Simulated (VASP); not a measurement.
# Rb2NaInAs2 (P1) in VASP: single point with PBEsol

Aim: the single point of Rb2NaInAs2 with PBEsol.

Everything below comes from runs of VASP 6.6.1. Logs are shortened: lines on timing, memory, paths and dates and some standing lists are left out, and cuts for length are marked.

### Step 1. Starting point

The typed cell holds 12 atoms: a = 6.865 Å, b = 6.735 Å, c = 9.022 Å, α = 68.34°, β = 112.53°, γ = 89.68°.

The cell was built by a generator and needn't be a form met in nature.

### Step 2. Single point, PBEsol

INCAR reads:

```
PREC     = Accurate       # precision mode
ENCUT    = 520            # plane-wave cutoff, eV
EDIFF    = 1E-6           # SCF threshold, eV
ISMEAR   = -1             # smearing method
SIGMA    = 0.1            # smearing width, eV
LREAL    = F              # projectors in reciprocal space
LASPH    = T              # aspherical terms in the spheres
NELM     = 100            # most SCF steps
ALGO     = Fast           # electronic algorithm
ISIF     = 2              # what is computed and relaxed
LWAVE    = F              # write WAVECAR
LCHARG   = F              # write CHGCAR
GGA      = PS             # functional
NBANDS   = 60             # bands
```

KPOINTS reads:

```
Automatic mesh
0
Gamma
  3 3 3
```

POSCAR reads:

```
Rb2NaInAs2
1.0
    0.0190944900     -0.0195237300      6.8649250800
    6.7346519100     -0.0080256000      0.0190607900
    3.3487181900      7.6359066100     -3.4449351300
Na As In Rb
2 4 2 4
Direct
    0.1907900000      0.0659080000      0.9474040000
    0.7359970000      0.0287010000      0.9872540000
    0.5872310000      0.5792220000      0.2417620000
    0.3722440000      0.3977700000      0.7769570000
    0.8891420000      0.8196440000      0.7722310000
    0.0582710000      0.1709370000      0.1739520000
    0.7603680000      0.4712760000      0.0240470000
    0.2277480000      0.5164620000      0.0470550000
    0.8262000000      0.3951890000      0.6349370000
    0.1788500000      0.5176270000      0.4110820000
    0.6264290000      0.0872000000      0.3483950000
    0.3251310000      0.9330830000      0.6472160000
```

Potentials or basis: VASP PAW PBE potentials, release 64 (Na_pv, As, In_d, Rb_sv).

Run with:

```
$ cat potpaw_PBE.64/Na_pv/POTCAR potpaw_PBE.64/As/POTCAR potpaw_PBE.64/In_d/POTCAR potpaw_PBE.64/Rb_sv/POTCAR > POTCAR
$ mpirun -np 1 vasp_std > vasp.out
```

OUTCAR:

```text
PREC = Accurate
   ENCUT = 520
   EDIFF = 1E-6
   ISMEAR = -1
   LREAL = F
   LASPH = T
   NELM = 100
   ISIF = 2
   GGA = PS

 ion  position               nearest neighbor table
   1  0.191  0.066  0.947-   4 2.81   6 2.83   9 3.01  12 3.56  11 3.76
   2  0.736  0.029  0.987-   6 2.65   7 3.12   9 3.51  12 3.55  11 3.76  10 4.12
   3  0.587  0.579  0.242-   8 2.57   7 2.94   9 3.01  11 3.07  10 3.63  10 3.71  11 3.87
   4  0.372  0.398  0.777-   1 2.81  10 2.82   7 2.93   8 3.29  12 3.32   9 3.47  12 3.70   9 3.80

   5  0.889  0.820  0.772-   8 2.74   7 3.01  11 3.27   9 3.48   9 3.57  12 3.58  12 3.58
   6  0.058  0.171  0.174-   7 2.43   2 2.65   8 2.68   1 2.83  11 3.55  10 3.61  12 3.62  11 3.81
                            10 4.03   9 4.13
   7  0.760  0.471  0.024-   6 2.43   4 2.93   3 2.94   5 3.01   2 3.12   8 3.16  11 3.55  10 3.70
                             8 3.76  12 3.80   9 3.92
   8  0.228  0.516  0.047-   3 2.57   6 2.68   5 2.74   7 3.16   4 3.29  11 3.41  10 3.43   7 3.76
                            12 3.97   9 4.06
   9  0.826  0.395  0.635-   1 3.01   3 3.01   4 3.47   5 3.48   2 3.51   5 3.57  10 3.63  11 3.76
                             4 3.80   7 3.92  10 4.04   8 4.06   6 4.13  11 4.31  12 4.56  12 4.66
  10  0.179  0.518  0.411-   4 2.82   8 3.43   6 3.61   9 3.63  12 3.63   3 3.63   7 3.70   3 3.71
                            12 4.02   6 4.03   9 4.04   2 4.12  11 4.54  11 4.77  11 4.93  11 5.10
  11  0.626  0.087  0.348-   3 3.07   5 3.27   8 3.41   7 3.55   6 3.55   9 3.76   1 3.76   2 3.76
                             6 3.81  12 3.85   3 3.87   9 4.31  12 4.40  10 4.54  10 4.77  10 4.93
  12  0.325  0.933  0.647-   4 3.32   2 3.55   1 3.56   5 3.58   5 3.58   6 3.62  10 3.63   4 3.70
                             7 3.80  11 3.85   8 3.97  10 4.02  11 4.40   9 4.56   9 4.66   9 5.00

  LATTYP: Found a triclinic cell.
 ALAT       =    13.1062565702
 B/A-ratio  =     0.5138525733
 C/A-ratio  =     1.5617913725
 COS(alpha) =     0.0019865517
 COS(beta)  =     0.6078756331
 COS(gamma) =     0.7708595897

  Lattice vectors:

 A1 = ( -10.1024645900,  -7.6083572800,  -3.4390507400)
 A2 = (  -6.7346519100,   0.0080256000,  -0.0190607900)
 A3 = (  -0.0200679400, -15.2212676300, -13.6858441900)

Analysis of symmetry for initial positions (statically):
=====================================================================
 Subroutine PRICEL returns:
 Original cell was already a primitive cell.

 Routine SETGRP: Setting up the symmetry group for a
 triclinic supercell.

 Subroutine GETGRP returns: Found  1 space group operations
 (whereof  1 operations were pure point group operations)
 out of a pool of  2 trial point group operations.

The static configuration has the point symmetry C_1 .

Analysis of symmetry for dynamics (positions and initial velocities):
=====================================================================
 Subroutine PRICEL returns:
 Original cell was already a primitive cell.

 Routine SETGRP: Setting up the symmetry group for a
 triclinic supercell.

 Subroutine GETGRP returns: Found  1 space group operations
 (whereof  1 operations were pure point group operations)
 out of a pool of  2 trial point group operations.

The dynamic configuration has the point symmetry C_1 .

 Subroutine INISYM returns: Found  1 space group operations
 (whereof  1 operations are pure point group operations),
 and found     1 'primitive' translations

----------------------------------------------------------------------------------------

                                     Primitive cell

  volume of cell :     352.7580

  direct lattice vectors                    reciprocal lattice vectors
     0.019094490 -0.019523730  6.864925080    -0.000334220  0.065949654  0.145856503
     6.734651910 -0.008025600  0.019060790     0.148409585 -0.065354942 -0.000598663
     3.348718190  7.635906610 -3.444935130     0.000155129  0.131060151  0.000372301

  length of vectors
     6.864979398  6.734683665  9.021560914     0.160073696  0.162163596  0.131060771

  position of ions in fractional coordinates (direct lattice)
     0.190790000  0.065908000  0.947404000
     0.735997000  0.028701000  0.987254000
     0.587231000  0.579222000  0.241762000
     0.372244000  0.397770000  0.776957000
     0.889142000  0.819644000  0.772231000
     0.058271000  0.170937000  0.173952000
     0.760368000  0.471276000  0.024047000
[... 39 lines left out ...]
  Shift w.r.t. Gamma in fractional coordinates (k-lattice)
     0.000000000  0.000000000  0.000000000

 Subroutine IBZKPT returns following result:
 ===========================================

 Found     14 irreducible k-points:

 Following reciprocal coordinates:
            Coordinates               Weight
  0.000000  0.000000  0.000000      1.000000
  0.333333  0.000000  0.000000      2.000000
  0.000000  0.333333  0.000000      2.000000
  0.333333  0.333333  0.000000      2.000000
 -0.333333  0.333333 -0.000000      2.000000
  0.000000 -0.000000  0.333333      2.000000
  0.333333  0.000000  0.333333      2.000000
 -0.333333  0.000000  0.333333      2.000000
  0.000000  0.333333  0.333333      2.000000
  0.333333  0.333333  0.333333      2.000000
 -0.333333  0.333333  0.333333      2.000000
  0.000000 -0.333333  0.333333      2.000000
  0.333333 -0.333333  0.333333      2.000000
 -0.333333 -0.333333  0.333333      2.000000
   k-points           NKPTS =     14   k-points in BZ     NKDIM =     14   number of bands    NBANDS=     60
   number of dos      NEDOS =    301   number of ions     NIONS =     12
   total plane-waves  NPLWV = 189000
   dimension x,y,z NGX =    54 NGY =   50 NGZ =   70
   dimension x,y,z NGXF=   108 NGYF=  100 NGZF=  140
   ions per type =               2   4   2   4
   NGX,Y,Z   is equivalent  to a cutoff of  13.08, 12.34, 12.90 a.u.
   NGXF,Y,Z  is equivalent  to a cutoff of  26.15, 24.69, 25.80 a.u.
 SYSTEM =  unknown system
   PREC   = accura    normal or accurate (medium, high low for compatibility)
   ISTART =      0    job   : 0-new  1-cont  2-samecut
   ICHARG =      2    charge: 1-file 2-atom 10-const
   ISPIN  =      1    spin polarized calculation?
   LNONCOLLINEAR =      F non collinear calculations
   LSORBIT =      F    spin-orbit coupling
   LASPH  =      T    aspherical Exc in radial PAW
   ENCUT  =  520.0 eV  38.22 Ry    6.18 a.u.  12.76 12.52 16.77*2*pi/ulx,y,z
   NELM   =    100;   NELMIN=  2; NELMDL= -5     # of ELM steps
   EDIFF  = 0.1E-05   stopping-criterion for ELM
   LREAL  =      F    real-space projection
   EDIFFG = 0.1E-04   stopping-criterion for IOM
   NSW    =      0    number of steps for IOM
   IBRION =     -1    ionic relax: 0-MD 1-quasi-New 2-CG
   NFREE  =      0    steps in history (QN), initial steepest desc. (CG)
   ISIF   =      2    stress and relaxation
   ISYM   =      2    0-nonsym 1-usesym 2-fastsym
   POTIM  = 0.5000    time-step for ionic-motion
   TEBEG  =    0.0;   TEEND  =   0.0 temperature during run
   PSTRESS=    0.0 pullay stress
   NELECT =      96.0000    total number of electrons
   NUPDOWN=      -1.0000    fix difference up-down
   EMIN   =  10.00;   EMAX   =-10.00  energy-range for DOS
   EFERMI =   0.00;   METHOD = LEGACY
   ISMEAR =    -1;   SIGMA  =   0.10  broadening in eV -4-tet -1-fermi 0-gaus
   EFERMI_NEDOS =   21; number of points for ismear=-14 and -15
   IALGO  =     68    algorithm
   IMIX   =      4    mixing-type and parameters
     AMIX     =   0.40;   BMIX     =  1.00
     AMIX_MAG =   1.60;   BMIX_MAG =  1.00
  volume/ion in A,a.u.               =      29.40       198.38
  Fermi-wavevector in a.u.,A,eV,Ry     =   1.060896  2.004803 15.313371  1.125501
  Thomas-Fermi vector in A             =   2.196293
   LORBIT       =      0    0 simple, 1 ext, 2 COOP (PROOUT), +10 PAW based schemes
   GGA     = PS    functional components
   LHFCALC =     F    Hartree Fock is set to
   AEXX    =    0.0000 exact exchange contribution
   IVDW    =     0    specifies the selected vdW correction
   LEPSILON=     F    determine dielectric tensor
   LRPA    =     F    only Hartree local field effects (RPA)
 non-spin polarized calculation
 RMM-DIIS sequential band-by-band and
  energy-cutoff  :      520.00
  volume of cell :      352.76
 maximum number of plane-waves:      9513
 NGX is ok and might be reduce to    54
   NGX = 25   NGY = 25   NGZ = 33

 number of electron      96.0000000 magnetization

 Free energy of the ion-electron system (eV)
  ---------------------------------------------------
  ext. energy  EPLUGINS =         0.00000000
  ---------------------------------------------------
  free energy    TOTEN  =       -36.54021668 eV

  energy without entropy =      -36.52987935  energy(sigma->0) =      -36.53504801

 E-fermi :   2.9001     XC(G=0):  -8.6404

 val. band max:        2.5552266628   @ k =   0.0000  -0.0000   0.3333
 cond. band min:       3.0832924646   @ k =   0.0000   0.0000   0.0000
 fundamental gap:      0.5280658018
 Fermi energy:         2.9001402833

 k-point     1 :       0.0000    0.0000    0.0000
  band No.  band energies     occupation
      1     -24.8528      2.00000
      2     -24.6611      2.00000
      3     -24.6307      2.00000
      4     -24.5721      2.00000
      5     -21.1157      2.00000
      6     -21.1038      2.00000
[... 871 lines left out ...]
     59       6.6473      0.00000
     60       6.9710      0.00000

------------------------ aborting loop because EDIFF is reached ----------------------------------------

  FORCE on cell =-STRESS in cart. coord.  units (eV):
  Direction    XX          YY          ZZ          XY          YZ          ZX
  --------------------------------------------------------------------------------------
  -------------------------------------------------------------------------------------
  Total        6.0472703      8.4449698      2.3853927     -0.7317431      3.2315883     -1.1257072
  in kB       27.4658531     38.3558674     10.8341189     -3.3234743     14.6774205     -5.1128040
  external PRESSURE =      25.5519465 kB  Pullay stress =       0.0000000 kB

 VOLUME and BASIS-vectors are now :
 -----------------------------------------------------------------------------
  energy-cutoff  :      520.00
  volume of cell :      352.76
      direct lattice vectors                 reciprocal lattice vectors
     0.019094490 -0.019523730  6.864925080    -0.000334220  0.065949654  0.145856503
     6.734651910 -0.008025600  0.019060790     0.148409585 -0.065354942 -0.000598663
     3.348718190  7.635906610 -3.444935130     0.000155129  0.131060151  0.000372301

 POSITION                                       TOTAL-FORCE (eV/Angst)
 -----------------------------------------------------------------------------------
      3.62010      7.23003     -1.95273        -0.489083      0.466427      0.291137
      3.51338      7.52398      1.65209        -0.872242     -0.274909     -0.522773
      4.72166      1.82996      3.20948         0.880589     -1.193661      0.633662
      5.28776      5.92231     -0.11356         0.560572      2.228217      0.494304
      8.12298      5.87275      3.45923        -0.123667      1.223496     -0.358441
      1.73483      1.32577     -0.19597        -0.474849      1.645850      1.292931
      3.26893      0.16499      5.14601         1.425996     -1.764184     -1.964381
      3.64011      0.35072      1.41122        -0.256756     -1.677608      0.400610
      4.80346      4.82902      3.49202         0.531757      0.740430     -0.248165
      4.86605      3.13134     -0.17849         0.161295     -1.621203     -0.064725
      1.76590      2.64738      3.10185        -1.121765      0.098188      0.114646
      8.45754      4.92824      0.02017        -0.221847      0.128958     -0.068804
 -----------------------------------------------------------------------------------
    total drift:                               -0.000290      0.005597      0.000460

  FREE ENERGIE OF THE ION-ELECTRON SYSTEM (eV)
  ---------------------------------------------------
  free  energy   TOTEN  =       -36.5402166764 eV

  energy  without entropy=      -36.5298793515  energy(sigma->0) =      -36.53504801
```

It took 21 min on 1 thread of Intel Xeon Platinum 8259CL at 2.50GHz (Skylake/Cascade Lake), shared host; peak memory 0.62 GiB.

What came out:

| Quantity | Value |
| --- | --- |
| Free energy | -36.5402 eV |
| Pressure | 2.6 GPa |
| Largest force | 3.001 eV/Å |
| Band gap on the k mesh | 0.53 eV, indirect (least direct gap 0.58 eV) |

Forces in eV/Å, atoms in the order of the input:
```
Na  -0.489  0.466  0.291
Na  -0.872 -0.275 -0.523
As   0.881 -1.194  0.634
As   0.561  2.228  0.494
As  -0.124  1.223 -0.358
As  -0.475  1.646  1.293
In   1.426 -1.764 -1.964
In  -0.257 -1.678  0.401
Rb   0.532  0.740 -0.248
Rb   0.161 -1.621 -0.065
Rb  -1.122  0.098  0.115
Rb  -0.222  0.129 -0.069
```

Levels at points of the mesh, in eV from the valence-band top:
| k point | band 44 | band 45 | band 46 | band 47 | band 48 | band 49 | band 50 | band 51 | band 52 | band 53 |
| --- | --- | --- | --- | --- | --- | --- | --- | --- | --- | --- |
| (0.00, 0.00, 0.00) | -1.21 | -0.53 | -0.41 | -0.26 | -0.05 | 0.53 | 1.18 | 1.91 | 2.33 | 2.83 |

Caveat: the PAW data sets were made with another functional, which shifts forces and pressure a little; spin-orbit coupling is left out, which moves the levels of the heavy elements; an odd mesh through Γ misses points on the zone boundary, where band edges often lie.
